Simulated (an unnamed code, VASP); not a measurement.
# Cross-check of HC9 (zigzag C ribbon N=9 H edges) between VASP and the unnamed code, part 2 of 2

Aim: how closely do two programs agree when they are given the same cell, functional and k mesh? The structure shown is the end of the unnamed-code relaxation below.

VASP 6.6.1 and the unnamed code.

So far: Set-up; the unnamed code: relaxation, PBE.

## (3) VASP: single point, PBE

Level of this step: PBE, spin-polarised from an antiferromagnetic start; plane waves and PAW (H, C) (VASP).

The same cell, functional, mesh and smearing now go to VASP, with its own data sets.

Lines of VASP's logs that name or quote its potential files are left out.

INCAR reads:

```
SYSTEM = HC9
PREC = Accurate
ENCUT = 600
EDIFF = 1E-06
NELM = 200
ISMEAR = -1
SIGMA = 0.05
LREAL = .FALSE.
ALGO = Normal
GGA = PE
NBANDS = 67
ISPIN = 2
MAGMOM = -0 0 0.06 -0.01 0.01 -0 0 -0.01 0.01 -0.03 0.02 -0.02 0.03 -0.01 0.01 -0 0 -0.01 0.01 -0.06
LORBIT = 11
LWAVE = .FALSE.
LCHARG = .FALSE.
ISIF = 2
LASPH = .TRUE.
GGA_COMPAT = .FALSE.
KPAR = 4
```

POSCAR reads:

```
HC9
1.0
   26.8900000000      0.0000000000      0.0000000000
    0.0000000000      7.0000000000      0.0000000000
    0.0000000000      0.0000000000      2.4645548624
H C
2 18
Direct
    0.1287386858      0.5000000000      0.0000000000
    0.8712613318      0.5000000000      0.5000000000
    0.1693535862      0.5000000000      0.0000000000
    0.2746270041      0.5000000000      0.0000000000
    0.3278029286      0.5000000000      0.0000000000
    0.4337270577      0.5000000000      0.0000000000
    0.4867782147      0.5000000000      0.0000000000
    0.5927099427      0.5000000000      0.0000000000
    0.6457888796      0.5000000000      0.0000000000
    0.7516692691      0.5000000000      0.0000000000
    0.8052975187      0.5000000000      0.0000000000
    0.1947025005      0.5000000000      0.5000000000
    0.2483307414      0.5000000000      0.5000000000
    0.3542111120      0.5000000000      0.5000000000
    0.4072900401      0.5000000000      0.5000000000
    0.5132217617      0.5000000000      0.5000000000
    0.5662729218      0.5000000000      0.5000000000
    0.6721970678      0.5000000000      0.5000000000
    0.7253730025      0.5000000000      0.5000000000
    0.8306464331      0.5000000000      0.5000000000
```

KPOINTS reads:

```
Automatic mesh
0
Gamma
1 1 33
0 0 0
```

PAW data sets: H and C (PBE family, release 64).

Started as:

```console
$ mpirun -np 4 vasp_std
```

Numbers of over 12 decimals in the logs are rounded to 6 here.

The program printed:

```text
[banner, memory and clock lines left out]
running    4 mpi-ranks, on    1 nodes
 distrk:  each k-point on    1 cores,    4 groups
 distr:  one band on    1 cores,    1 groups

 POSCAR found type information on POSCAR H C
 POSCAR found :  2 types and      20 ions
|                                                                             |
|               ----> ADVICE to this user running VASP <----                  |
|                                                                             |
|     You have a (more or less) 'large supercell' and for larger cells it     |
|     might be more efficient to use real-space projection operators.         |
|     Therefore, try LREAL= Auto in the INCAR file.                           |
|     Mind: For very accurate calculation, you might also keep the            |
|     reciprocal projection scheme (i.e. LREAL=.FALSE.).                      |
|                                                                             |

 LDA part: xc-table for (Slater+PW92), standard interpolation
 POSCAR, INCAR and KPOINTS ok, starting setup
 FFT: planning ... GRIDC
 FFT: planning ... GRID_SOFT
 FFT: planning ... GRID
 WAVECAR not read
 entering main loop
       N       E                     dE             d eps       ncg     rms          rms(c)
DAV:   1     0.517021756620E+03    0.51702E+03   -0.32244E+04  4564   0.998E+02
DAV:   2    -0.111290732396E+03   -0.62831E+03   -0.58475E+03  6323   0.229E+02
DAV:   3    -0.183260206978E+03   -0.71969E+02   -0.71255E+02  5968   0.770E+01
DAV:   4    -0.185072114904E+03   -0.18119E+01   -0.18066E+01  6216   0.146E+01
DAV:   5    -0.185113906457E+03   -0.41792E-01   -0.41739E-01  6496   0.200E+00    0.195E+01
DAV:   6    -0.175906752711E+03    0.92072E+01   -0.81778E+00  5768   0.822E+00    0.113E+01
DAV:   7    -0.172448711759E+03    0.34580E+01   -0.99944E+00  5728   0.921E+00    0.323E+00
DAV:   8    -0.172364406010E+03    0.84306E-01   -0.46459E-01  5290   0.225E+00    0.133E+00
DAV:   9    -0.172364953380E+03   -0.54737E-03   -0.61249E-02  5404   0.916E-01    0.366E-01
DAV:  10    -0.172365308072E+03   -0.35469E-03   -0.84082E-03  5448   0.370E-01    0.266E-01
DAV:  11    -0.172370022235E+03   -0.47142E-02   -0.60254E-03  5019   0.277E-01    0.199E-01
DAV:  12    -0.172369642053E+03    0.38018E-03   -0.17966E-02  4805   0.384E-01    0.107E-01
DAV:  13    -0.172376347057E+03   -0.67050E-02   -0.36453E-03  4859   0.183E-01    0.773E-02
DAV:  14    -0.172391817320E+03   -0.15470E-01   -0.13985E-03  5242   0.127E-01    0.526E-02
[...]
DAV:  19    -0.172414205581E+03   -0.33862E-03   -0.16811E-05  5224   0.125E-02    0.522E-03
DAV:  20    -0.172414417310E+03   -0.21173E-03   -0.12918E-05  5048   0.102E-02    0.291E-03
DAV:  21    -0.172414466106E+03   -0.48795E-04   -0.18289E-06  4784   0.411E-03    0.221E-03
DAV:  22    -0.172414493877E+03   -0.27771E-04   -0.10377E-06  4624   0.316E-03    0.122E-03
DAV:  23    -0.172414517062E+03   -0.23185E-04   -0.13337E-06  4658   0.318E-03    0.982E-04
DAV:  24    -0.172414526467E+03   -0.94045E-05   -0.53297E-07  4576   0.180E-03    0.754E-04
DAV:  25    -0.172414528448E+03   -0.19812E-05   -0.25464E-07  4114   0.149E-03    0.232E-04
DAV:  26    -0.172414528742E+03   -0.29426E-06   -0.40882E-08  4474   0.689E-04
   1 F= -.17241453E+03 E0= -.17241344E+03  d E =-.217108E-02  mag=     0.0000
```

From OUTCAR (step 3):

```text
ion  position               nearest neighbor table
   1  0.129  0.500  0.000-   3 1.09
   2  0.871  0.500  0.500-  20 1.09
   3  0.169  0.500  0.000-   1 1.09  12 1.41  12 1.41
   4  0.275  0.500  0.000-  13 1.42  13 1.42   5 1.43
   5  0.328  0.500  0.000-  14 1.42  14 1.42   4 1.43
   6  0.434  0.500  0.000-  15 1.42  15 1.42   7 1.43
   7  0.487  0.500  0.000-  16 1.42  16 1.42   6 1.43
   8  0.593  0.500  0.000-  17 1.42  17 1.42   9 1.43
   9  0.646  0.500  0.000-  18 1.42  18 1.42   8 1.43
  10  0.752  0.500  0.000-  19 1.42  19 1.42  11 1.44
  11  0.805  0.500  0.000-  20 1.41  20 1.41  10 1.44
  12  0.195  0.500  0.500-   3 1.41   3 1.41  13 1.44
  13  0.248  0.500  0.500-   4 1.42   4 1.42  12 1.44
  14  0.354  0.500  0.500-   5 1.42   5 1.42  15 1.43
  15  0.407  0.500  0.500-   6 1.42   6 1.42  14 1.43
  16  0.513  0.500  0.500-   7 1.42   7 1.42  17 1.43
  17  0.566  0.500  0.500-   8 1.42   8 1.42  16 1.43
  18  0.672  0.500  0.500-   9 1.42   9 1.42  19 1.43
  19  0.725  0.500  0.500-  10 1.42  10 1.42  18 1.43
  20  0.831  0.500  0.500-   2 1.09  11 1.41  11 1.41

  LATTYP: Found a simple orthorhombic cell.
 ALAT       =     2.4645548624
 B/A-ratio  =     2.8402694973
 C/A-ratio  =    10.9106923973

 Subroutine GETGRP returns: Found  8 space group operations
 (whereof  4 operations were pure point group operations)

The static configuration has the point symmetry C_2v.
 The point group associated with its full space group is D_2h.

 Found     17 irreducible k-points:

   k-points           NKPTS =     17   k-points in BZ     NKDIM =     17   number of bands    NBANDS=     67

   dimension x,y,z NGX =   216 NGY =   56 NGZ =   20
   dimension x,y,z NGXF=   432 NGYF=  112 NGZF=   40

   ENCUT  =  600.0 eV  44.10 Ry    6.64 a.u.  53.71 13.98  4.92*2*pi/ulx,y,z

   NELECT =      74.0000    total number of electrons

 k-points in reciprocal lattice and weights: Automatic mesh
   0.00000000  0.00000000  0.00000000       0.030
   0.00000000  0.00000000  0.03030303       0.061
   0.00000000  0.00000000  0.06060606       0.061
   0.00000000  0.00000000  0.09090909       0.061
   0.00000000  0.00000000  0.12121212       0.061
   0.00000000  0.00000000  0.15151515       0.061
   0.00000000  0.00000000  0.18181818       0.061
   0.00000000  0.00000000  0.21212121       0.061
   0.00000000  0.00000000  0.24242424       0.061
[...]
0.00000000  0.00000000  0.45454545       0.061
   0.00000000  0.00000000  0.48484848       0.061

 average (electrostatic) potential at core
       1 -39.4451       2 -39.4451       3 -56.0922       4 -56.3524       5 -56.3570
       6 -56.3689       7 -56.3697       8 -56.3668       9 -56.3643      10 -56.3235
      11 -56.3391      12 -56.3392      13 -56.3236      14 -56.3644      15 -56.3669
      16 -56.3696      17 -56.3688      18 -56.3569      19 -56.3523      20 -56.0921

 E-fermi :  -0.9785

 spin component 1
 k-point     1 :       0.0000    0.0000    0.0000
  band No.  band energies     occupation
    ...
     33      -4.4464      1.00000
     34      -4.2753      1.00000
     35      -4.1081      1.00000
     36      -4.0987      1.00000
     37      -3.5817      1.00000
     38       1.0994      0.00000
     39       1.8252      0.00000
     40       1.9231      0.00000
     41       2.0286      0.00000
     42       2.1405      0.00000
    ...

 k-point     2 :       0.0000    0.0000    0.0303
  band No.  band energies     occupation
    ...
     33      -4.5135      1.00000
     34      -4.2563      1.00000
     35      -4.1717      1.00000
     36      -4.1258      1.00000
     37      -3.5622      1.00000
     38       1.0951      0.00000
     39       1.8456      0.00000
     40       1.9193      0.00000
     41       2.0504      0.00000
     42       2.1622      0.00000
    ...

 k-point     3 :       0.0000    0.0000    0.0606
  band No.  band energies     occupation
    ...
     33      -4.6692      1.00000
     34      -4.3493      1.00000
     35      -4.2101      1.00000
     36      -4.1995      1.00000
     37      -3.5037      1.00000
     38       1.0808      0.00000
     39       1.9066      0.00000
     40       1.9066      0.00000
     41       2.1156      0.00000
     42       2.2274      0.00000
    ...

 k-point     4 :       0.0000    0.0000    0.0909
  band No.  band energies     occupation
    ...
     33      -4.8341      1.00000
     34      -4.5821      1.00000
     35      -4.3542      1.00000
     36      -4.1052      1.00000
     37      -3.4064      1.00000
     38       1.0530      0.00000
     39       1.8805      0.00000
     40       2.0080      0.00000
     41       2.2245      0.00000
     42       2.3359      0.00000
    ...

 k-point     5 :       0.0000    0.0000    0.1212
  band No.  band energies     occupation
    ...
     33      -4.8149      1.00000
     34      -4.7802      1.00000
     35      -4.5564      1.00000
     36      -3.9740      1.00000
     37      -3.2707      1.00000
     38       1.0055      0.00000
     39       1.8340      0.00000
     40       2.1489      0.00000
     41       2.3771      0.00000
     42       2.4873      0.00000
    ...

 k-point     6 :       0.0000    0.0000    0.1515
  band No.  band energies     occupation
    ...
     33      -4.9742      1.00000
     34      -4.8123      1.00000
     35      -4.6496      1.00000
     36      -3.8068      1.00000
     37      -3.0971      1.00000
     38       0.9302      0.00000
     39       1.7578      0.00000
     40       2.3288      0.00000
     41       2.5737      0.00000
     42       2.6807      0.00000
    ...

  Total        0.1327197      0.0737366      0.1791418      0.0000000      0.0000000      0.0000000
  in kB        0.4583725      0.2546633      0.6187000      0.0000000      0.0000000      0.0000000
  external PRESSURE =       0.4439119 kB  Pullay stress =       0.0000000 kB

  energy-cutoff  :      600.00
  volume of cell :      463.90
      direct lattice vectors                 reciprocal lattice vectors
    26.890000000  0.000000000  0.000000000     0.037188546  0.000000000  0.000000000
     0.000000000  7.000000000  0.000000000     0.000000000  0.142857143  0.000000000
     0.000000000  0.000000000  2.464554862     0.000000000  0.000000000  0.405752785

 POSITION                                       TOTAL-FORCE (eV/Angst)
 -----------------------------------------------------------------------------------
      3.46178      3.50000      0.00000        -0.012812      0.000000      0.000000
     23.42822      3.50000      1.23228         0.012812      0.000000      0.000000
      4.55392      3.50000      0.00000        -0.028317      0.000000      0.000000
      7.38472      3.50000      0.00000         0.001347      0.000000      0.000000
      8.81462      3.50000      0.00000        -0.001056      0.000000      0.000000
     11.66292      3.50000      0.00000         0.000564      0.000000      0.000000
     13.08947      3.50000      0.00000        -0.000735      0.000000      0.000000
     15.93797      3.50000      0.00000         0.000667      0.000000      0.000000
     17.36526      3.50000      0.00000        -0.000625      0.000000      0.000000
     20.21239      3.50000      0.00000         0.003247      0.000000      0.000000
     21.65445      3.50000      0.00000        -0.004478      0.000000      0.000000
      5.23555      3.50000      1.23228         0.004478      0.000000      0.000000
      6.67761      3.50000      1.23228        -0.003247      0.000000      0.000000
      9.52474      3.50000      1.23228         0.000625      0.000000      0.000000
     10.95203      3.50000      1.23228        -0.000667      0.000000      0.000000
     13.80053      3.50000      1.23228         0.000735      0.000000      0.000000
     15.22708      3.50000      1.23228        -0.000564      0.000000      0.000000
     18.07538      3.50000      1.23228         0.001056      0.000000      0.000000
     19.50528      3.50000      1.23228        -0.001347      0.000000      0.000000
     22.33608      3.50000      1.23228         0.028317      0.000000      0.000000
 -----------------------------------------------------------------------------------
    total drift:                                0.001092     -0.000000     -0.000000

  FREE ENERGIE OF THE ION-ELECTRON SYSTEM (eV)
  ---------------------------------------------------
  free  energy   TOTEN  =      -172.4145287422 eV

  energy  without entropy=     -172.4123576668  energy(sigma->0) =     -172.41344320

 total charge
# of ion       s       p       d       tot
------------------------------------------
    1        0.644   0.046   0.000   0.690
    2        0.644   0.046   0.000   0.690
    3        0.865   1.764   0.000   2.628
    4        0.861   1.786   0.000   2.647
    5        0.861   1.786   0.000   2.647
    6        0.861   1.787   0.000   2.648
    7        0.861   1.787   0.000   2.648
    8        0.861   1.787   0.000   2.648
    9        0.861   1.787   0.000   2.648
   10        0.860   1.782   0.000   2.642
   11        0.863   1.784   0.000   2.647
   12        0.863   1.784   0.000   2.647
   13        0.860   1.782   0.000   2.642
   14        0.861   1.787   0.000   2.648
   15        0.861   1.787   0.000   2.648
   16        0.861   1.787   0.000   2.648
   17        0.861   1.787   0.000   2.648
   18        0.861   1.786   0.000   2.647
   19        0.861   1.786   0.000   2.647
   20        0.865   1.764   0.000   2.628
--------------------------------------------------
tot         16.796  32.191   0.000  48.987

 magnetization (x)
# of ion       s       p       d       tot
------------------------------------------
    1       -0.004   0.002   0.000  -0.002
    2        0.004  -0.002   0.000   0.002
    3        0.008   0.136   0.000   0.145
    4       -0.002  -0.017   0.000  -0.018
    5        0.001   0.017   0.000   0.019
    6       -0.001  -0.007   0.000  -0.008
    7        0.001   0.007   0.000   0.008
    8       -0.001  -0.010   0.000  -0.010
    9        0.001   0.010   0.000   0.010
   10       -0.003  -0.043   0.000  -0.046
   11        0.004   0.033   0.000   0.037
   12       -0.004  -0.033   0.000  -0.037
   13        0.003   0.043   0.000   0.046
   14       -0.001  -0.010   0.000  -0.010
   15        0.001   0.010   0.000   0.010
   16       -0.001  -0.007   0.000  -0.008
   17        0.001   0.007   0.000   0.008
   18       -0.001  -0.017   0.000  -0.019
   19        0.002   0.017   0.000   0.018
   20       -0.008  -0.136   0.000  -0.145
--------------------------------------------------
tot          0.000   0.000   0.000   0.000

[... 3 further parts left out ...]
```

## (4) Side by side

Known differences besides the potentials themselves: VASP starts from the moments at which the unnamed code ended; the cutoff is 420 eV in the unnamed code and 600 eV in VASP; the unnamed code's pressure holds a Pulay correction, VASP's none; site moments are counted in spheres of each program's own size. Total energies have different zeros and are not compared.

The two programs side by side:

| quantity | unnamed code | VASP | difference |
| --- | --- | --- | --- |
| pressure (GPa) | 0.04 | 0.04 | 0.00 |
| moment on C3 (μB) | 0.06 | 0.14 | -0.09 |
| moment on C20 (μB) | -0.06 | -0.14 | +0.09 |

The largest component of a force difference here is 27 meV/Å.

## (5) What came out

- difference in moment on C3 (single point, PBE): -0.089 μB

The difference in moment on C3 is -0.089 μB (single point, PBE). Such differences can come from data sets, numerical settings and the points named under the comparisons, not from the functional's error against experiment.

[Lines on the potential files, build, host, timing and source positions are cut from VASP's logs without a mark.]

[Logs are printed without paths, hosts, clocks, repeated set-up lines and the standing remarks that a program may print on its own settings, such as how far it seeks lower states.]

[Hosts, paths, dates, database ids (printed as entryN), source tags and the programs' standing remarks are cut or masked in the printed files.]

[VASP runs that did not converge can be left out without a line of their own.]
